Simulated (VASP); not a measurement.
These are PBEsol GGA, VASP's PBE PAW potentials (set 64) (plane waves; VASP) values and carry that method's errors.

A VASP calculation is set up with these files.

### INCAR
```
ALGO=Normal
EDIFF=1E-8
ENCUT=520
GGA=PS
IBRION=8
ISMEAR=0
LASPH=T
LCHARG=F
LEPSILON=T
LMAXMIX=6
LREAL=F
LWAVE=F
NELM=100
NSW=1
PREC=Accurate
SIGMA=0.01
SYSTEM=HfO2
```

**KPOINTS**
```
Automatic mesh
0
Gamma
9 9 9
0 0 0
```

**POSCAR**
```
HfO2
3.5503990
  0.0000000000   0.7071067009   0.7071067009
  0.7071067009   0.0000000000   0.7071067009
  0.7071067009   0.7071067009   0.0000000000
Hf O
1 2
Cartesian
  0.0000000000   0.0000000000   0.0000000000
  0.3535533504   0.3535533504   0.3535533504
  1.0606600513   1.0606600513   1.0606600513
```

POTCAR, in this order: Hf_pv O (PBE.64 set). Program: vasp_std.

Output of the run:

OSZICAR:
```
...
RMM:   2    -0.414083769925E+00   -0.48473E-02   -0.13735E-02  1769   0.768E-01
RMM:   3    -0.414319428929E+00   -0.23566E-03   -0.46384E-04  1744   0.815E-02
RMM:   4    -0.414333943642E+00   -0.14515E-04   -0.20373E-05  1808   0.160E-02
RMM:   5    -0.414334747104E+00   -0.80346E-06   -0.20119E-06  1699   0.345E-03
RMM:   6    -0.414334837713E+00   -0.90609E-07   -0.18410E-07  1490   0.918E-04
RMM:   7    -0.414334843362E+00   -0.56494E-08   -0.80955E-08  1130   0.335E-04
 Linear response to external field, progress :
  Direction:   1
       N       E                     dE             d eps       ncg     rms          rms(c)
RMM:   1    -0.384173705788E+00   -0.38417E+00   -0.15946E+00  4416   0.436E+00
RMM:   2    -0.391048507825E+00   -0.68748E-02   -0.12646E-02  3816   0.757E-01    0.160E+00
RMM:   3    -0.384348341428E+00    0.67002E-02   -0.73022E-03  3579   0.696E-01    0.840E-01
RMM:   4    -0.395179316002E+00   -0.10831E-01   -0.82071E-03  3797   0.747E-01    0.161E-01
RMM:   5    -0.397867832849E+00   -0.26885E-02   -0.27882E-04  3669   0.141E-01    0.657E-02
RMM:   6    -0.399113816332E+00   -0.12460E-02   -0.18415E-05  3899   0.390E-02    0.272E-02
RMM:   7    -0.399299733828E+00   -0.18592E-03   -0.18959E-06  3849   0.108E-02    0.540E-03
RMM:   8    -0.399321520676E+00   -0.21787E-04   -0.15616E-07  3892   0.275E-03    0.868E-04
RMM:   9    -0.399329112338E+00   -0.75917E-05   -0.54145E-08  3828   0.944E-04    0.248E-04
RMM:  10    -0.399330108382E+00   -0.99604E-06   -0.14579E-08  3592   0.344E-04    0.727E-05
RMM:  11    -0.399330490677E+00   -0.38229E-06   -0.64626E-08  2615   0.198E-04    0.174E-05
RMM:  12    -0.399330397846E+00    0.92831E-07    0.10069E-07  1629   0.164E-04    0.482E-06
 Linear response to external field, progress :
  Direction:   2
       N       E                     dE             d eps       ncg     rms          rms(c)
RMM:   1    -0.384054718002E+00   -0.38405E+00   -0.15934E+00  4420   0.436E+00
RMM:   2    -0.391045077950E+00   -0.69904E-02   -0.12731E-02  3827   0.760E-01    0.160E+00
RMM:   3    -0.384348812084E+00    0.66963E-02   -0.73022E-03  3583   0.696E-01    0.840E-01
RMM:   4    -0.395173342490E+00   -0.10825E-01   -0.82136E-03  3795   0.747E-01    0.161E-01
RMM:   5    -0.397882559336E+00   -0.27092E-02   -0.27974E-04  3668   0.141E-01    0.654E-02
RMM:   6    -0.399114311467E+00   -0.12318E-02   -0.18169E-05  3892   0.387E-02    0.273E-02
RMM:   7    -0.399300530208E+00   -0.18622E-03   -0.19341E-06  3851   0.109E-02    0.540E-03
RMM:   8    -0.399322318456E+00   -0.21788E-04   -0.20098E-07  3885   0.275E-03    0.949E-04
RMM:   9    -0.399330013253E+00   -0.76948E-05   -0.91406E-08  3829   0.942E-04    0.264E-04
RMM:  10    -0.399331084522E+00   -0.10713E-05   -0.14121E-07  3581   0.346E-04    0.738E-05
RMM:  11    -0.399331412840E+00   -0.32832E-06   -0.19999E-07  2522   0.197E-04    0.139E-05
RMM:  12    -0.399331302212E+00    0.11063E-06   -0.35473E-07  1626   0.169E-04    0.555E-06
 Linear response to external field, progress :
  Direction:   3
       N       E                     dE             d eps       ncg     rms          rms(c)
RMM:   1    -0.384037648543E+00   -0.38404E+00   -0.15932E+00  4414   0.436E+00
RMM:   2    -0.391047029771E+00   -0.70094E-02   -0.12741E-02  3822   0.760E-01    0.160E+00
RMM:   3    -0.384349045259E+00    0.66980E-02   -0.73007E-03  3578   0.696E-01    0.840E-01
RMM:   4    -0.395176012178E+00   -0.10827E-01   -0.82083E-03  3792   0.747E-01    0.161E-01
RMM:   5    -0.397875750474E+00   -0.26997E-02   -0.28003E-04  3672   0.141E-01    0.656E-02
RMM:   6    -0.399114609137E+00   -0.12389E-02   -0.18343E-05  3901   0.389E-02    0.273E-02
RMM:   7    -0.399300591863E+00   -0.18598E-03   -0.19325E-06  3848   0.109E-02    0.539E-03
RMM:   8    -0.399322316791E+00   -0.21725E-04   -0.20234E-07  3887   0.274E-03    0.924E-04
RMM:   9    -0.399329990501E+00   -0.76737E-05   -0.10119E-07  3822   0.941E-04    0.260E-04
RMM:  10    -0.399331055576E+00   -0.10651E-05   -0.70309E-08  3564   0.346E-04    0.726E-05
RMM:  11    -0.399331386167E+00   -0.33059E-06   -0.23830E-08  2516   0.196E-04    0.138E-05
RMM:  12    -0.399331278784E+00    0.10738E-06   -0.39488E-07  1602   0.169E-04    0.573E-06
 Linear response DOF=           2
 Linear response progress:
  Degree of freedom:   1/  2
       N       E                     dE             d eps       ncg     rms          rms(c)
RMM:   1    -0.233653227165E+00   -0.23365E+00    0.22065E+00  2789   0.110E+01
RMM:   2    -0.225510385190E+00    0.81428E-02   -0.32550E-02  3399   0.134E+00    0.106E+00
RMM:   3    -0.224769533075E+00    0.74085E-03   -0.12060E-03  3964   0.197E-01    0.610E-01
RMM:   4    -0.223948917968E+00    0.82062E-03   -0.17725E-04  4221   0.958E-02    0.194E-01
RMM:   5    -0.223686121907E+00    0.26280E-03   -0.18267E-05  4466   0.309E-02    0.250E-02
RMM:   6    -0.223706872149E+00   -0.20750E-04   -0.35940E-06  4352   0.125E-02    0.194E-02
RMM:   7    -0.223705252115E+00    0.16200E-05   -0.57012E-07  4765   0.311E-03    0.135E-02
RMM:   8    -0.223700004027E+00    0.52481E-05   -0.52621E-06  4136   0.158E-03    0.130E-03
RMM:   9    -0.223699973866E+00    0.30160E-07   -0.40349E-06  4749   0.533E-04    0.130E-04
RMM:  10    -0.223700160873E+00   -0.18701E-06   -0.18197E-06  4596   0.268E-04    0.254E-05
RMM:  11    -0.223700192653E+00   -0.31779E-07   -0.87362E-07  4938   0.151E-04    0.529E-05
RMM:  12    -0.223700213345E+00   -0.20692E-07   -0.61650E-07  4737   0.110E-04    0.309E-05
RMM:  13    -0.223700233177E+00   -0.19832E-07   -0.39728E-07  4433   0.939E-05    0.330E-05
RMM:  14    -0.223700236106E+00   -0.29295E-08   -0.29395E-07  3558   0.849E-05    0.142E-05
RMM:  15    -0.223700237209E+00   -0.11022E-08   -0.19307E-07  3165   0.812E-05    0.374E-06
RMM:  16    -0.223700238001E+00   -0.79194E-09   -0.18470E-07  2783   0.788E-05    0.191E-06
RMM:  17    -0.223700238530E+00   -0.52950E-09   -0.11514E-07  2632   0.779E-05    0.263E-07
RMM:  18    -0.223700238653E+00   -0.12249E-09   -0.13501E-07  2380   0.771E-05    0.190E-07
RMM:  19    -0.223700238646E+00    0.69708E-11   -0.87747E-08  2243   0.769E-05    0.185E-07
 Linear response progress:
  Degree of freedom:   2/  2
       N       E                     dE             d eps       ncg     rms          rms(c)
RMM:   1    -0.375764852163E+00   -0.37576E+00    0.21568E-01  7722   0.428E+00
RMM:   2    -0.362461133139E+00    0.13304E-01   -0.15591E-02  5984   0.841E-01    0.808E-01
RMM:   3    -0.363935165808E+00   -0.14740E-02   -0.11841E-03  5908   0.226E-01    0.487E-01
RMM:   4    -0.366148207940E+00   -0.22130E-02   -0.77302E-04  5665   0.206E-01    0.451E-02
RMM:   5    -0.365932091149E+00    0.21612E-03   -0.44887E-05  6521   0.413E-02    0.314E-02
RMM:   6    -0.365866006908E+00    0.66084E-04   -0.24474E-06  6619   0.936E-03    0.254E-02
RMM:   7    -0.365869643327E+00   -0.36364E-05   -0.17110E-07  6389   0.276E-03    0.116E-02
RMM:   8    -0.365852655842E+00    0.16987E-04   -0.17289E-07  6127   0.258E-03    0.210E-03
RMM:   9    -0.365855988224E+00   -0.33324E-05   -0.84176E-08  6873   0.646E-04    0.510E-04
RMM:  10    -0.365855645764E+00    0.34246E-06   -0.81275E-08  6928   0.288E-04    0.787E-05
RMM:  11    -0.365855498854E+00    0.14691E-06   -0.72756E-08  6878   0.178E-04    0.209E-05
RMM:  12    -0.365855494731E+00    0.41238E-08   -0.69906E-08  6857   0.154E-04    0.133E-05
 Linear response finished
```

**OUTCAR**
```
------------------------ aborting loop because EDIFF is reached ----------------------------------------

 HEAD OF MICROSCOPIC STATIC DIELECTRIC TENSOR (INDEPENDENT PARTICLE, excluding Hartree and local field effects)
 ------------------------------------------------------
           5.475202    -0.000000     0.000000
           0.000000     5.475202     0.000000
           0.000000    -0.000000     5.475202
 ------------------------------------------------------

 MACROSCOPIC STATIC DIELECTRIC TENSOR (including local field effects in DFT)
 ------------------------------------------------------
           5.314634    -0.000000     0.000000
          -0.000000     5.314634     0.000000
          -0.000000     0.000000     5.314634
 ------------------------------------------------------

 PIEZOELECTRIC TENSOR (including local field effects)  for field in x, y, z        (e  Angst)
          XX          YY          ZZ          XY          YZ          ZX
  --------------------------------------------------------------------------------
  x     0.00000     0.00000     0.00000     0.00000     0.00000     0.00000
  y     0.00000     0.00000     0.00000     0.00000     0.00000     0.00000
  z     0.00000     0.00000     0.00000     0.00000     0.00000     0.00000

 PIEZOELECTRIC TENSOR (including local field effects)  for field in x, y, z        (C/m^2)
          XX          YY          ZZ          XY          YZ          ZX
  --------------------------------------------------------------------------------
  x     0.00000     0.00000     0.00000     0.00000     0.00000     0.00000
  y     0.00000     0.00000     0.00000     0.00000     0.00000     0.00000
  z     0.00000     0.00000     0.00000     0.00000     0.00000     0.00000

 BORN EFFECTIVE CHARGES (including local field effects) (in |e|, cummulative output)
 ---------------------------------------------------------------------------------
 ion    1
    1     5.52805     0.00000     0.00000
    2     0.00000     5.52805     0.00000
    3     0.00000     0.00000     5.52805
 ion    2
    1    -2.76403     0.00000     0.00000
    2     0.00000    -2.76403     0.00000
    3     0.00000     0.00000    -2.76403
 ion    3
    1    -2.76403     0.00000     0.00000
    2     0.00000    -2.76403     0.00000
    3     0.00000     0.00000    -2.76403

   1 f  =   17.661682 THz   110.971618 2PiTHz  589.130282 cm-1    73.042813 meV
             X         Y         Z           dx          dy          dz
      0.000000  0.000000  0.000000    -0.000000   -0.000000    0.000000
      1.255255  1.255255  1.255255     0.707107   -0.000407   -0.000000
      3.765766  3.765766  3.765766    -0.707107    0.000407   -0.000000

   2 f  =   17.661682 THz   110.971618 2PiTHz  589.130282 cm-1    73.042813 meV
             X         Y         Z           dx          dy          dz
      0.000000  0.000000  0.000000    -0.000000   -0.000000   -0.000000
      1.255255  1.255255  1.255255     0.000288    0.500000    0.500000
      3.765766  3.765766  3.765766    -0.000288   -0.500000   -0.500000

   3 f  =   17.661682 THz   110.971618 2PiTHz  589.130282 cm-1    73.042813 meV
             X         Y         Z           dx          dy          dz
      0.000000  0.000000  0.000000    -0.000000   -0.000000    0.000000
      1.255255  1.255255  1.255255     0.000288    0.500000   -0.500000
      3.765766  3.765766  3.765766    -0.000288   -0.500000    0.500000

   4 f  =    7.402756 THz    46.512891 2PiTHz  246.929377 cm-1    30.615327 meV
             X         Y         Z           dx          dy          dz
      0.000000  0.000000  0.000000    -0.001112    0.375566   -0.106778
      1.255255  1.255255  1.255255     0.001854   -0.626161    0.178026
      3.765766  3.765766  3.765766     0.001854   -0.626161    0.178026

   5 f  =    7.402756 THz    46.512891 2PiTHz  246.929377 cm-1    30.615327 meV
             X         Y         Z           dx          dy          dz
      0.000000  0.000000  0.000000     0.390339   -0.001480   -0.009273
      1.255255  1.255255  1.255255    -0.650791    0.002468    0.015460
      3.765766  3.765766  3.765766    -0.650791    0.002468    0.015460

   6 f  =    7.402756 THz    46.512891 2PiTHz  246.929377 cm-1    30.615327 meV
             X         Y         Z           dx          dy          dz
      0.000000  0.000000  0.000000     0.009324    0.106774    0.375453
      1.255255  1.255255  1.255255    -0.015545   -0.178018   -0.625973
      3.765766  3.765766  3.765766    -0.015545   -0.178018   -0.625973

   7 f/i=    0.004390 THz     0.027585 2PiTHz    0.146444 cm-1     0.018157 meV
             X         Y         Z           dx          dy          dz
      0.000000  0.000000  0.000000    -0.042400    0.913698   -0.104431
      1.255255  1.255255  1.255255    -0.012715    0.274014   -0.031319
      3.765766  3.765766  3.765766    -0.012715    0.274014   -0.031319

   8 f/i=    0.004390 THz     0.027585 2PiTHz    0.146444 cm-1     0.018157 meV
             X         Y         Z           dx          dy          dz
      0.000000  0.000000  0.000000     0.919640    0.041722   -0.008346
      1.255255  1.255255  1.255255     0.275796    0.012512   -0.002503
      3.765766  3.765766  3.765766     0.275796    0.012512   -0.002503

   9 f/i=    0.004390 THz     0.027585 2PiTHz    0.146444 cm-1     0.018157 meV
             X         Y         Z           dx          dy          dz
      0.000000  0.000000  0.000000    -0.003550   -0.104704   -0.914643
      1.255255  1.255255  1.255255    -0.001065   -0.031400   -0.274297
      3.765766  3.765766  3.765766    -0.001065   -0.031400   -0.274297

 MACROSCOPIC STATIC DIELECTRIC TENSOR IONIC CONTRIBUTION
 ------------------------------------------------------
          28.670685     0.000000     0.000000
           0.000000    28.670685     0.000000
           0.000000     0.000000    28.670685
 ------------------------------------------------------

 ELASTIC MODULI CONTR FROM IONIC RELAXATION (kBar)
 Direction    XX          YY          ZZ          XY          YZ          ZX
 --------------------------------------------------------------------------------
 XX          -0.0000     -0.0000     -0.0000      0.0000      0.0000     -0.0000
...
```
(Selected blocks of OUTCAR.)

The compound is HfO2 in the fluorite structure, the high-temperature cubic form, which is unstable at 0 K; the monoclinic form is the stable one. It was relaxed first.
